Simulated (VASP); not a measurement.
# CaGaGeH (space group P3m1): computed properties

Method: r2SCAN meta-GGA, VASP's PBE PAW potentials (set 64) (plane waves; VASP).

```
Property                                                                                             Value
---------------------------------------------  -----------------------------------------------------------
space group                                                                                     P3m1 (156)
cell                                           a = b = 4.1104 Å, c = 4.7493 Å, α = β = 90.00°, γ = 120.00°
volume per atom                                                                              17.37 Å³/atom
band gap (over mesh and band path)                                                                 0.71 eV
smallest direct gap (over mesh and band path)                                                      1.36 eV
band-edge character                                                                       indirect, A to M
density                                                                                         4.38 g/cm³
```

```yaml
crystal:
  lattice:
    - [4.11036, 0.00000, 0.00000]
    - [-2.05518, 3.55967, 0.00000]
    - [0.00000, 0.00000, 4.74932]
  atoms:
    - { symbol: Ca, position: [0.33333, 0.66667, 0.00116] }
    - { symbol: Ga, position: [0.00000, 0.00000, 0.56382] }
    - { symbol: Ge, position: [0.66667, 0.33333, 0.42787] }
    - { symbol: H, position: [0.00000, 0.00000, 0.92595] }
```

The structure comes from a computed database's CaGaGeH entry (P3m1); how it stands against other phases isn't given here. It was relaxed first. Symmetry was kept, so distortions that lower it aren't found.
